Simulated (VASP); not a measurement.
Data:

```xyz
2
Lattice="0.0000 2.2404 2.2404 2.2404 0.0000 2.2404 2.2404 2.2404 0.0000" Properties=species:S:1:pos:R:3 pbc="T T T"
Zr     0.0000     0.0000     0.0000
N      2.2404     2.2404     2.2404
```

These are MS2 meta-GGA, VASP's PBE PAW potentials (set 64) (plane waves; VASP) values and carry that method's errors. Settings: 520 eV cut-off, 14×14×14 Γ-centred mesh, first-order Methfessel-Paxton smearing of 0.10 eV, potentials Zr_sv N.

Question: Estimate the energy per atom (σ→0), pressure, band gap (on the k-mesh) with the smallest direct gap where there is one.

Answer: 
| Property | Result |
|---|---|
| band gap (on the k-mesh) | none (metal, semimetal or under 0.01 eV) |
| energy per atom (σ→0) | -11.217 eV/atom |
| pressure | 18.82 GPa |

The compound is ZrN in the rock salt structure. This cell is one point of a volume scan, at 0.94 of the reference volume. The electron count is odd and the run is not spin-polarised, which forces a metal.
